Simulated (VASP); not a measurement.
## NbSi with PW91: from relaxation to properties

Wanted: the relaxed cell of NbSi and its properties. The steps: relaxing cell and atoms (PW91), second relaxation, density, ELF and potential (PW91), bands along the symmetry lines (PW91), density of states (PW91), bands along the symmetry lines (HSE06), volume scan with PW91, fit for PW91 and core-level energies (PW91). The cell is invented: it takes the structure of COD entry 1010654, TaC (space group 225 there), with all of its atoms replaced by other elements, volume scaled by an estimate. It may not be a known or stable phase.

Program: VASP 6.6.1. Level of theory: PW91; plane waves and PAW (Nb_sv, Si), in the first sound run; inputs show where later runs differ. Results are calculated unless marked as measured.

Most raw output is cut from this account.

## Step 1: The structure

Before any relaxation, the start is as follows. It takes space group Fm-3m (No. 225, cubic). Conventional cell: a = 4.736 Å, b = 4.736 Å, c = 4.736 Å, α = 90.00°, β = 90.00°, γ = 90.00°. Nb has 6 Si at 2.37 Å nearest. Nearest to Si lie 6 Nb at 2.37 Å. It derives from TaC. it takes the structure of COD entry 1010654, TaC (space group 225 there), with all of its atoms replaced by other elements, volume scaled by an estimate. Farther neighbours are not listed.

Coordinates:

```cif
data_structure
_symmetry_space_group_name_H-M 'P 1'
_symmetry_Int_Tables_number 1
_cell_length_a 3.3488
_cell_length_b 3.3488
_cell_length_c 3.3488
_cell_angle_alpha 60.000
_cell_angle_beta 60.000
_cell_angle_gamma 60.000
_cell_volume 26.56
loop_
_atom_site_label
_atom_site_type_symbol
_atom_site_fract_x
_atom_site_fract_y
_atom_site_fract_z
_atom_site_occupancy
Nb1 Nb 0.00000 0.00000 0.00000 1
Si2 Si 0.50000 0.50000 0.50000 1
```

## Step 2: Relaxing cell and atoms (PW91)

Properties are meant for the cell that this level of theory prefers, so cell and atoms are relaxed first (ISIF = 3) until forces and stress are small; EDIFFG sets the threshold. PW91 is the forerunner of PBE and gives much the same.

The input, INCAR:

```
SYSTEM = NbSi
PREC = Accurate
ENCUT = 400
EDIFF = 1E-06
NELM = 100
ISMEAR = -1
SIGMA = 0.05
LREAL = .FALSE.
ALGO = Normal
GGA = 91
LORBIT = 11
LWAVE = .FALSE.
LCHARG = .FALSE.
IBRION = 2
NSW = 60
ISIF = 3
EDIFFG = -0.01
```

The input, POSCAR:

```
NbSi
1.0
    0.0000000000      2.3679660000      2.3679660000
    2.3679660000      0.0000000000      2.3679660000
    2.3679660000      2.3679660000      0.0000000000
Nb Si
1 1
Direct
    0.0000000000      0.0000000000      0.0000000000
    0.5000000000      0.5000000000      0.5000000000
```

The input, KPOINTS:

```
Automatic mesh
0
Gamma
10 10 10
0 0 0
```

The projector-augmented-wave data sets are Nb_sv and Si (PBE family, release 64).

Run with:

```sh
$ mpirun -np 1 vasp_std
```

Wall time 30 s (1 MPI rank of Intel Xeon Platinum 8488C (Sapphire Rapids), shared host); peak memory 0.14 GiB.

This run has no spin polarisation. Its electron count is odd, so without a moment it is a metal by construction. The PAW data sets were made with PBE, which is usual practice but a small mismatch for other functionals. After so large a change of volume the plane waves of the start cell no longer fit, so the final stress carries a basis-set error. The run keeps the 48 symmetry operations of its start, so it cannot find a distortion of lower symmetry.

Step by step:

```csv
step,energy less that of the first step (eV),largest force (eV/Å),pressure (GPa),volume (Å³)
1,0.0000,0.0000,61.70,26.56
2,0.9018,0.0000,-28.23,51.45
3,-1.1812,0.0000,-4.15,35.13
4,-1.1937,0.0000,-1.06,34.37
5,-1.1945,0.0000,0.04,34.12
```

```csv
"conventional cell, symmetrised",before,after,change
a (Å),4.736,5.149,+8.7 %
b (Å),4.736,5.149,+8.7 %
c (Å),4.736,5.149,+8.7 %
volume (Å³/atom),13.28,17.06,+28.5 %
```

The relaxed structure:

```xyz
2
Lattice="0.0000 2.5743 2.5743 2.5743 0.0000 2.5743 2.5743 2.5743 0.0000" Properties=species:S:1:pos:R:3 pbc="T T T"
Nb    0.0000    0.0000    0.0000
Si    2.5743    2.5743    2.5743
```

This step gave:

```yaml
electrons: 17
bands: 12
irreducible_k_points: 47
symmetry_operations: 48
free_energy_toten: -16.03 eV
energy_at_zero_smearing: -16.02 eV
fermi_energy: 10.29 eV
pressure: 0.03549 GPa
metallic: yes
scf_cycles_over_all_ionic_steps: 58
```

It ends with forces that vanish by symmetry and a pressure of 0.04 GPa.

## Step 3: Second relaxation

The basis stayed that of the start cell while the cell moved. A rerun from the cell reached resets it; the error of the finite cutoff stays. The mesh changes with the cell too.

INCAR is that of step 2.

The input, POSCAR:

```
NbSi
1.0
    0.0000000000      2.5743356119      2.5743356119
    2.5743356119      0.0000000000      2.5743356119
    2.5743356119      2.5743356119      0.0000000000
Nb Si
1 1
Direct
    0.0000000000      0.0000000000      0.0000000000
    0.5000000000      0.5000000000      0.5000000000
```

The input, KPOINTS:

```
Automatic mesh
0
Gamma
9 9 9
0 0 0
```

Run with:

```sh
$ mpirun -np 1 vasp_std
```

The job ended after 7 s (1 MPI rank; peak memory 0.14 GiB).

The k-mesh is coarse for a metal.

Little changed from the start: no atom moved by 0.005 Å and no cell edge by 0.1 %.

This step gave:

```yaml
irreducible_k_points: 35
free_energy_toten: -16.06 eV
energy_at_zero_smearing: -16.05 eV
fermi_energy: 10.20 eV
pressure: -0.01263 GPa
scf_cycles_over_all_ionic_steps: 11
```

It ends with forces that vanish by symmetry and a pressure of -0.01 GPa. The volume moved by under 0.01 %: the run met its threshold at the first step.

## Step 4: Density, ELF and potential (PW91)

The relaxed cell gets a fresh self-consistent run, on a basis set for its own volume, to fix the density and to check the remaining stress.

Edit INCAR of step 3 so:

```diff
@@ -12,6 +12,5 @@
 LWAVE = .FALSE.
-LCHARG = .FALSE.
-IBRION = 2
-NSW = 60
-ISIF = 3
-EDIFFG = -0.01
+LCHARG = .TRUE.
+ISIF = 2
+LELF = .TRUE.
+LVHAR = .TRUE.
```

POSCAR is that of step 3.

KPOINTS is that of step 3.

Run with:

```sh
$ mpirun -np 1 vasp_std
```

Elapsed: 7.2 s, on 1 MPI rank; peak memory 0.13 GiB.

This step gave:

| Quantity | Value |
| --- | --- |
| SCF cycles | 11 |

Valence electrons inside each PAW sphere by angular momentum. Sphere charges, by row:

```csv
atom,s (e),p (e),d (e),tot (e)
Nb1,2.141,5.997,2.568,10.71
Si2,0.792,0.964,0,1.756
```

Electrostatic potential energy in the ac plane of the conventional cell at fractional y = 0.000, with atoms of Nb and Si within 0.2 Å of it. With pseudopotentials it is smooth inside the atoms' cores, unlike the true potential.

Ten even steps from '_' (-87 eV) to '@' (1 eV), each cell a mean:
```
..::**@@@@++..__--%%@@%%==..
--++%%@@@@%%++++##@@@@@@**==
##%%@@@@@@@@@@%%@@@@@@@@@@%%
@@@@@@@@@@@@@@@@@@@@@@@@@@@@
##%%@@@@@@%%****##@@@@@@@@%%
::++%%@@%%++::::==##@@@@##--
__::##@@##--....::**@@%%++__
__--%%@@%%==....::**@@@@++..
++##@@@@@@**==--++%%@@@@%%++
%%@@@@@@@@@@%%##%%@@@@@@@@@@
@@@@@@@@@@@@@@@@@@@@@@@@@@@@
**##@@@@@@@@%%##%%@@@@@@%%**
::==##@@@@##--::++%%@@%%++::
..::**@@%%++____::##@@##--..
```
Columns run along a (5.1 Å; values clipped at the 3rd and 97th percentile), rows up along c (5.1 Å), edges of the conventional cell, whose origin can differ from the input's. Atoms in or near the plane, at fractional coordinates: Nb at (0.00, 0.00), Nb at (0.50, 0.50), Si at (0.50, 0.00), Si at (0.00, 0.50).

Valence density in the ac plane of the conventional cell at fractional y = 0.000, with atoms of Nb and Si within 0.2 Å of it. It is the smooth field of the valence electrons, not physical close to the nuclei.

Values in e/Å³, 14 rows by 14 columns, each cell a mean:
```
 5.8  3.8  1.2  0.4  0.4  0.4  0.2  0.1  0.3  0.4  0.4  0.7  2.5  5.2
 2.9  1.7  0.6  0.3  0.3  0.4  0.4  0.4  0.4  0.4  0.3  0.4  1.1  2.5
 0.8  0.5  0.3  0.2  0.2  0.3  0.4  0.4  0.4  0.3  0.2  0.2  0.4  0.7
 0.4  0.3  0.2  0.2  0.2  0.3  0.4  0.4  0.3  0.2  0.2  0.2  0.3  0.4
 0.4  0.4  0.3  0.2  0.3  0.6  1.2  1.5  0.8  0.3  0.2  0.3  0.4  0.4
 0.3  0.4  0.4  0.3  0.5  1.7  3.8  4.3  2.6  0.8  0.3  0.4  0.4  0.3
-0.1  0.3  0.4  0.4  0.8  2.9  5.8  6.5  4.3  1.5  0.4  0.4  0.4  0.1
 0.1  0.3  0.4  0.4  0.7  2.5  5.2  5.8  3.8  1.2  0.4  0.4  0.4  0.2
 0.4  0.4  0.4  0.3  0.4  1.1  2.5  2.9  1.7  0.6  0.3  0.3  0.4  0.4
 0.4  0.4  0.3  0.2  0.2  0.4  0.7  0.8  0.5  0.3  0.2  0.2  0.3  0.4
 0.4  0.3  0.2  0.2  0.2  0.3  0.4  0.4  0.3  0.2  0.2  0.2  0.3  0.4
 1.5  0.8  0.3  0.2  0.3  0.4  0.4  0.4  0.4  0.3  0.2  0.3  0.6  1.2
 4.3  2.6  0.8  0.3  0.4  0.4  0.3  0.3  0.4  0.4  0.3  0.5  1.7  3.8
 6.5  4.3  1.5  0.4  0.4  0.4  0.1 -0.1  0.3  0.4  0.4  0.8  2.9  5.8
```
Columns run along a (5.1 Å), rows up along c (5.1 Å), edges of the conventional cell, whose origin can differ from the input's. Atoms in or near the plane, at fractional coordinates: Nb at (0.00, 0.00), Nb at (0.50, 0.50), Si at (0.50, 0.00), Si at (0.00, 0.50).

ELF in the ac plane of the conventional cell at fractional y = 0.000, with atoms of Nb and Si within 0.2 Å of it. It is the smooth field of the valence electrons, not physical close to the nuclei.

Ten even steps from '_' (0.13) to '@' (0.71), each cell a mean:
```
@@@@**--@@%%--..**@@**==%%@@
@@##::--%%@@%%##@@@@++..++%%
==::..--##%%@@@@%%%%++....==
**++++==------==----==++++**
@@@@@@++..::**##==..--%%@@@@
++%%@@++::##@@@@%%==--%%@@**
__++@@**==@@@@%%@@##==@@##..
..**@@**==%%@@@@@@**--@@%%--
##@@@@++..++%%@@##::--%%@@%%
@@%%%%++....====::..--##%%@@
==----==++++****++++==------
##==..--%%@@@@@@@@@@++..::**
@@%%==--%%@@**++%%@@++::##@@
%%@@##==@@##..__++@@**==@@@@
```
Columns run along a (5.1 Å), rows up along c (5.1 Å), edges of the conventional cell, whose origin can differ from the input's. Atoms in or near the plane, at fractional coordinates: Nb at (0.00, 0.00), Nb at (0.50, 0.50), Si at (0.50, 0.00), Si at (0.00, 0.50).

In this run the pressure is -0.01 GPa, small enough to go on.

## Step 5: Bands along the symmetry lines (PW91)

Levels along the symmetry lines show where the bands peak and cross; KPOINTS_OPT computes them in the converged potential.

Edit INCAR of step 4 so:

```diff
@@ -12,5 +12,2 @@
 LWAVE = .FALSE.
-LCHARG = .TRUE.
-ISIF = 2
-LELF = .TRUE.
-LVHAR = .TRUE.
+LCHARG = .FALSE.
```

POSCAR is that of step 4.

KPOINTS is that of step 4.

The input, KPOINTS_OPT:

```
Line mode
16
Line-mode
Reciprocal
  0.00000000   0.00000000   0.00000000 GAMMA
  0.50000000   0.00000000   0.50000000 X

  0.50000000   0.00000000   0.50000000 X
  0.50000000   0.25000000   0.75000000 W

  0.50000000   0.25000000   0.75000000 W
  0.37500000   0.37500000   0.75000000 K

  0.37500000   0.37500000   0.75000000 K
  0.00000000   0.00000000   0.00000000 GAMMA

  0.00000000   0.00000000   0.00000000 GAMMA
  0.50000000   0.50000000   0.50000000 L

  0.50000000   0.50000000   0.50000000 L
  0.62500000   0.25000000   0.62500000 U

  0.62500000   0.25000000   0.62500000 U
  0.50000000   0.25000000   0.75000000 W

  0.50000000   0.25000000   0.75000000 W
  0.50000000   0.50000000   0.50000000 L

  0.50000000   0.50000000   0.50000000 L
  0.37500000   0.37500000   0.75000000 K

  0.62500000   0.25000000   0.62500000 U
  0.50000000   0.00000000   0.50000000 X
```

Run with:

```sh
$ mpirun -np 1 vasp_std
```

Run time: 21 s. Hardware: 1 MPI rank; peak memory 0.15 GiB.

Spin-orbit coupling is off here; it would split degenerate levels.

Electronic bands along the path, in eV, zero at the Fermi level; # counts the bands kept:

```csv
point,#1,#2,#3,#4,#5,#6
Γ,-10.61,-1.22,-1.22,-1.22,-0.70,-0.70
0.47 of the way,-9.42,-3.41,-2.21,-1.09,-1.09,-0.26
X,-8.39,-3.44,-3.13,0.06,0.06,0.36
0.53 of the way,-8.09,-3.48,-3.31,-2.10,0.69,1.71
W,-7.79,-3.48,-3.48,-3.06,1.61,1.61
0.53 of the way,-7.84,-3.79,-3.49,-2.49,0.58,1.55
K,-7.87,-3.94,-3.49,-2.07,-0.01,1.48
0.53 of the way,-9.19,-3.27,-2.65,-2.55,-0.41,0.52
Γ,-10.61,-1.22,-1.22,-1.22,-0.70,-0.70
0.47 of the way,-9.61,-2.88,-2.22,-2.22,-0.28,-0.28
L,-7.20,-5.85,-3.18,-3.18,1.30,1.30
0.53 of the way,-7.48,-5.14,-3.30,-2.79,0.89,1.25
U,-7.87,-3.94,-3.49,-2.07,-0.01,1.48
0.53 of the way,-7.83,-3.75,-3.50,-2.59,0.72,1.57
W,-7.79,-3.48,-3.48,-3.06,1.61,1.61
0.47 of the way,-7.54,-4.92,-3.32,-2.75,1.00,1.17
L,-7.20,-5.85,-3.18,-3.18,1.30,1.30
0.47 of the way,-7.42,-5.30,-3.27,-2.87,0.99,1.25
K,-7.87,-3.94,-3.49,-2.07,-0.01,1.48
jump to U,-7.87,-3.94,-3.49,-2.07,-0.01,1.48
0.47 of the way,-8.22,-3.46,-3.31,-1.18,-0.19,1.82
X,-8.39,-3.44,-3.13,0.06,0.06,0.36
```

Of the projections kept (Nb, Si), the largest for each band there; the rest of the weight can lie on other orbitals:

```csv
point,#1,#2,#3,#4,#5,#6
Γ,Si 0.76,Nb 1.00,Nb 1.00,Nb 1.00,Nb 1.00,Nb 1.00
X,Si 0.68,Si 0.68,Nb 1.00,Si 0.81,Si 0.81,Nb 1.00
W,Si 0.71,Nb 0.64,Nb 0.64,Nb 0.62,Nb 0.79,Nb 0.79
K,Si 0.71,Nb 0.69,Nb 0.51,Nb 0.68,Nb 0.77,Nb 1.00
Γ,Si 0.76,Nb 1.00,Nb 1.00,Nb 1.00,Nb 1.00,Nb 1.00
L,Si 0.87,Nb 0.60,Nb 0.72,Nb 0.72,Nb 0.99,Nb 0.99
```

There is no gap at this level.

## Step 6: Density of states (PW91)

A density of states needs more k-points than a total energy; ISMEAR = -5 takes tetrahedra, and LORBIT projects the states on the PAW spheres. The mesh is finer than in the run before.

Edit INCAR of step 5 so:

```diff
@@ -5,3 +5,3 @@
 NELM = 100
-ISMEAR = -1
+ISMEAR = -5
 SIGMA = 0.05
@@ -13 +13,2 @@
 LCHARG = .FALSE.
+NEDOS = 2001
```

POSCAR is that of step 5.

The input, KPOINTS:

```
Automatic mesh
0
Gamma
13 13 13
0 0 0
```

Run with:

```sh
$ mpirun -np 1 vasp_std
```

The job ended after 20 s (1 MPI rank; peak memory 0.15 GiB).

With tetrahedra the forces and stress of a metal are not exact derivatives of the energy.

This step gave:

```
irreducible k-points   : 84
free energy (TOTEN)    : -16.04 eV
Fermi energy           : 10.27 eV
pressure               : -0.02790 GPa
DOS at the Fermi level : 1.477 states/eV/cell
```

The density of states has structure finer than the step of the table below, so its rows give means over 0.5 eV, whole bins alone (the curve runs from -12.0 to 1.92 eV). Peaks (eV: height): total -7.75: 2.39, -3.34: 3.88, -2.73: 3.70, 1.17: 4.27; Nb d -3.24: 1.35, -2.73: 1.46, 0.80: 1.42, 1.17: 3.23; Si p -4.01: 0.233, -3.34: 0.497, -2.73: 0.623, -0.11: 0.157; Nb s -8.43: 0.0355, -4.72: 0.0648, 0.80: 0.0343, 1.27: 0.0224; Si s -7.75: 0.962.

States under -12.0 eV and over 1.9 eV are left out. Density of states against energy, zero at the Fermi level; means over each step; values in states/eV/cell:

```csv
energy (eV),total,Nb d,Si p,Nb s,Si s
-11.0,0,0,0,0,0
-10.5,0.0679,0,1.9e-4,0.00633,0.0208
-10.0,0.178,3.5e-4,0.00122,0.0152,0.0550
-9.5,0.272,0.00211,0.00279,0.0204,0.0862
-9.0,0.404,0.00843,0.00460,0.0247,0.133
-8.5,0.843,0.0595,0.00659,0.0309,0.303
-8.0,1.60,0.159,0.00722,0.0238,0.623
-7.5,0.664,0.0470,0.00236,0.00489,0.268
-7.0,0,0,0,0,0
-6.5,0,0,0,0,0
-6.0,0.00471,6.3e-4,6.9e-4,3.8e-4,9.7e-5
-5.5,0.232,0.0329,0.0340,0.0174,0.00511
-5.0,0.601,0.0992,0.0894,0.0379,0.0139
-4.5,1.10,0.211,0.169,0.0543,0.0244
-4.0,1.19,0.238,0.192,0.0361,0.0222
-3.5,2.46,0.635,0.341,0.00821,0.0114
-3.0,2.75,1.09,0.391,0.00562,0.00649
-2.5,1.98,0.812,0.309,0.00828,0.00497
-2.0,0.970,0.419,0.135,0.00351,0.00277
-1.5,0.569,0.256,0.0703,0.00150,0.00110
-1.0,0.539,0.273,0.0422,5.8e-4,6.6e-4
-0.5,0.919,0.490,0.0618,0.00190,0.00288
0.0,1.43,0.725,0.116,0.0162,0.00807
0.5,1.64,0.997,0.0735,0.0211,0.00853
1.0,2.23,1.57,0.0567,0.0182,0.0122
1.5,1.53,1.11,0.0381,0.0161,0.00805
```

The finer mesh and the other smearing move the Fermi level by +0.07 eV from the 9×9×9 run, one measure of the sampling error in the zero of the bands above. Of the states within 0.3 eV of the Fermi level, the largest shares in the PAW spheres are Nb d 51 % and Si p 8 %. The rest lies in smaller channels or between the spheres.

## Step 7: Starting orbitals for the hybrid

This step: PBE; plane waves and PAW (Nb_sv, Si); invented cell (VASP 6.6.1).

A hybrid converges badly from random orbitals, so a cheap semilocal run writes a WAVECAR on the same mesh first.

The input, INCAR:

```
SYSTEM = NbSi
PREC = Accurate
ENCUT = 400
EDIFF = 1E-05
NELM = 100
ISMEAR = -1
SIGMA = 0.05
LREAL = .FALSE.
ALGO = Normal
GGA = PE
LORBIT = 11
LWAVE = .TRUE.
LCHARG = .FALSE.
```

POSCAR is that of step 6.

The input, KPOINTS:

```
Automatic mesh
0
Gamma
5 5 5
0 0 0
```

Run with:

```sh
$ mpirun -np 1 vasp_std
```

Wall time 2.6 s (1 MPI rank); peak memory 0.13 GiB.

This step gave:

```yaml
irreducible_k_points: 10
free_energy_toten: -16.09 eV
energy_at_zero_smearing: -16.07 eV
fermi_energy: 10.02 eV
pressure: -0.2639 GPa
```

The run ends at a pressure of -0.26 GPa.

## Step 8: Bands along the symmetry lines (HSE06)

This step: HSE06; plane waves and PAW (Nb_sv, Si); invented cell (VASP 6.6.1).

HSE06 mixes in a quarter of exact exchange at short range, at far higher cost; in semiconductors this cures much of the gap error, while metals seldom gain.

The input, INCAR:

```
SYSTEM = NbSi
PREC = Accurate
ENCUT = 400
EDIFF = 1E-06
NELM = 100
ISMEAR = -1
SIGMA = 0.05
LREAL = .FALSE.
ALGO = Normal
LHFCALC = .TRUE.
AEXX = 0.25
GGA = PE
HFSCREEN = 0.2
LASPH = .TRUE.
PRECFOCK = Fast
LORBIT = 11
LWAVE = .FALSE.
LCHARG = .FALSE.
```

POSCAR is that of step 7.

KPOINTS is that of step 7.

Edit KPOINTS_OPT of step 5 so:

```diff
@@ -1,3 +1,3 @@
 Line mode
-16
+10
 Line-mode
```

The WAVECAR or CHGCAR of an earlier step is read.

Run with:

```sh
$ mpirun -np 1 vasp_std
```

The job ended after 21 min (1 MPI rank).

The run was cut off at its time limit.

The self-consistent loop had finished, and the limit fell in the path of KPOINTS_OPT; fewer path points or more time would be the way on.

## Step 9: Volume scan with PW91

This step: PW91; plane waves and PAW (Nb_sv, Si); invented cell (VASP 6.6.1).

An equation of state needs energies on both sides of the minimum, all on one mesh and cutoff.

The input, INCAR:

```
SYSTEM = NbSi
PREC = Accurate
ENCUT = 400
EDIFF = 1E-06
NELM = 100
ISMEAR = -1
SIGMA = 0.05
LREAL = .FALSE.
ALGO = Normal
GGA = 91
LORBIT = 11
LWAVE = .FALSE.
LCHARG = .FALSE.
ISIF = 2
```

The input, POSCAR:

```
NbSi
1.0
    0.0000000000      2.5217834046      2.5217834046
    2.5217834046      0.0000000000      2.5217834046
    2.5217834046      2.5217834046      0.0000000000
Nb Si
1 1
Direct
    0.0000000000      0.0000000000      0.0000000000
    0.5000000000      0.5000000000      0.5000000000
```

The input, KPOINTS:

```
Automatic mesh
0
Gamma
9 9 9
0 0 0
```

Run with:

```sh
$ mpirun -np 1 vasp_std
```

Elapsed: 7.8 s, on 1 MPI rank; peak memory 0.14 GiB.

The scan keeps the cell's shape and the fractional positions fixed.

This step gave:

```
SCF cycles              : 13
irreducible k-points    : 35
free energy (TOTEN)     : -15.99 eV
energy at zero smearing : -15.98 eV
Fermi energy            : 11.03 eV
pressure                : 10.52 GPa
```

The pressure here is 10.52 GPa.

## Step 10: Volume scan with PW91 (run 2)

INCAR is that of step 9.

The input, POSCAR:

```
NbSi
1.0
    0.0000000000      2.5395430278      2.5395430278
    2.5395430278      0.0000000000      2.5395430278
    2.5395430278      2.5395430278      0.0000000000
Nb Si
1 1
Direct
    0.0000000000      0.0000000000      0.0000000000
    0.5000000000      0.5000000000      0.5000000000
```

KPOINTS is that of step 9.

Run with:

```sh
$ mpirun -np 1 vasp_std
```

It took 5.8 s on 1 MPI rank; peak memory 0.13 GiB.

This step gave:

* free energy (TOTEN): -16.03 eV
* energy at zero smearing: -16.02 eV
* Fermi energy: 10.74 eV
* pressure: 6.676 GPa

The pressure falls from 10.52 to 6.68 GPa.

The run ends at a pressure of 6.68 GPa.

## Step 11: Volume scan with PW91 (run 3)

INCAR is that of step 10.

The input, POSCAR:

```
NbSi
1.0
    0.0000000000      2.5570576711      2.5570576711
    2.5570576711      0.0000000000      2.5570576711
    2.5570576711      2.5570576711      0.0000000000
Nb Si
1 1
Direct
    0.0000000000      0.0000000000      0.0000000000
    0.5000000000      0.5000000000      0.5000000000
```

KPOINTS is that of step 10.

Run with:

```sh
$ mpirun -np 1 vasp_std
```

The job ended after 6.4 s (1 MPI rank; peak memory 0.14 GiB).

The pressure falls from 6.68 to 3.16 GPa.

The run ends at a pressure of 3.16 GPa.

[end of part 1 of 2]

[Lines on the potential files, build, host, timing and source positions are cut from VASP's logs without a mark.]

[Logs are printed without paths, hosts, clocks, repeated set-up lines and the standing remarks that a program may print on its own settings, such as how far it seeks lower states.]

[Hosts, paths, dates, database ids (printed as entryN), source tags and the programs' standing remarks are cut or masked in the printed files.]

[A measured line is paired with the nearest computed mode of its activity, which favours agreement.]

[In band tables of VASP the shares of atoms and orbitals are scaled to a sum of 1 inside the atoms' spheres.]
